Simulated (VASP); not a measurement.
Here is the system:

```
CoMn
1.0
    2.85360     0.00000     0.00000
    0.00000     2.85360     0.00000
    0.00000     0.00000     2.85360
Mn Co
1 1
Direct
  0.00000   0.00000   0.00000
  0.50000   0.50000   0.50000
```

All values below come from PBEsol GGA, VASP's PBE PAW potentials (set 64) (plane waves; VASP 6.6.1). Settings: 300 eV cut-off, 12×12×12 Γ-centred mesh, Gaussian smearing of 0.27 eV, potentials Mn_pv Co.

At this cut-off the stress carries a Pulay error, which pulls relaxed volumes low. The run has a spin-polarised start. Other spin orders were not tried in this run.

Task: Predict the cell moment, energy per atom (σ→0), pressure, band gap (on the k-mesh) with the smallest direct gap where there is one.

Result: 
The band gap (on the k-mesh) comes out as none (metal, semimetal or under 0.01 eV) and the cell moment is 4.03 μB. The energy per atom (σ→0) is -8.685 eV/atom and the pressure is -101.3 kbar.

Task: Give the moment on each site (PAW-sphere projection).

Result: 
```csv
site,moment (μB)
Mn1,2.79
Co2,1.21
```

The structure comes from a computed database's MnCo entry (Pm-3m); how it stands against other phases isn't given here. The cell was not relaxed at this level.
